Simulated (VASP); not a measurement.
```xyz
4
Lattice="4.1835 2.0909 2.0909 2.0909 4.1835 2.0909 2.0909 2.0909 4.1835" Properties=species:S:1:pos:R:3 pbc="T T T"
Ni     2.0909     2.0909     4.1835
Ni     4.1827     4.1827     4.1827
O      2.0913     2.0913     2.0913
O      6.2740     6.2740     6.2740
```
Starting moments (μB, in the order of the record's atoms Ni Ni O O): 1.7 -1.7 0.0 0.0.

The numbers are results of PBE GGA + U (Dudarev), VASP's PBE PAW potentials (set 64) (plane waves; VASP), not measurements. Settings: 520 eV cut-off, Gaussian smearing of 0.050 eV, potentials Ni O, U − J: Ni 6.20 eV.

Problem. Give the spin-up energies of bands 6 to 19 at the high-symmetry points, in eV from the valence-band maximum.

Solution. 
```
band      Γ      T     H2      L     S0      F
----  -----  -----  -----  -----  -----  -----
6     -4.22  -4.93  -5.57  -5.63  -5.12  -4.88
7     -4.22  -4.17  -4.78  -4.21  -5.08  -4.72
8     -3.99  -4.17  -4.30  -4.15  -4.35  -3.81
9     -3.22  -3.42  -3.52  -3.77  -3.51  -3.55
10    -3.22  -3.42  -3.00  -3.17  -3.04  -2.97
11    -2.00  -2.41  -2.53  -2.65  -2.48  -2.74
12    -0.79  -1.91  -2.38  -2.23  -2.38  -2.15
13    -0.79  -1.38  -2.12  -1.85  -2.11  -2.15
14    -0.78  -1.38  -1.91  -1.73  -1.88  -1.95
15    -0.75   0.00  -1.12  -1.22  -1.13  -0.66
16    -0.75   0.00  -0.87  -0.60  -0.94  -0.53
17     3.38   4.19   4.29   4.27   4.29   4.51
18     4.34   4.19   4.37   4.29   4.36   4.68
19     4.34   6.08  10.02   9.12  10.15   7.34
```

Problem. Give the spin-down energies of bands 6 to 19 at the high-symmetry points, in eV from the valence-band maximum.

Solution. 
```csv
band,Γ,T,H2,L,S0,F
6,-4.22,-4.93,-5.57,-5.63,-5.12,-4.88
7,-4.22,-4.17,-4.78,-4.21,-5.08,-4.72
8,-3.99,-4.17,-4.30,-4.15,-4.35,-3.81
9,-3.22,-3.42,-3.52,-3.77,-3.51,-3.55
10,-3.22,-3.42,-3.00,-3.17,-3.04,-2.97
11,-2.00,-2.41,-2.53,-2.65,-2.48,-2.74
12,-0.79,-1.91,-2.38,-2.23,-2.38,-2.15
13,-0.79,-1.38,-2.12,-1.85,-2.11,-2.15
14,-0.78,-1.38,-1.91,-1.73,-1.88,-1.95
15,-0.75,0.00,-1.12,-1.22,-1.13,-0.66
16,-0.75,0.00,-0.87,-0.60,-0.94,-0.53
17,3.38,4.19,4.29,4.27,4.29,4.51
18,4.34,4.19,4.37,4.29,4.36,4.68
19,4.34,6.08,10.02,9.12,10.15,7.34
```

The gap is indirect, 3.38 eV, from the valence maximum at T to the conduction minimum at Γ.

The compound is NiO in the rock salt, AFM-II order structure. It was relaxed first.
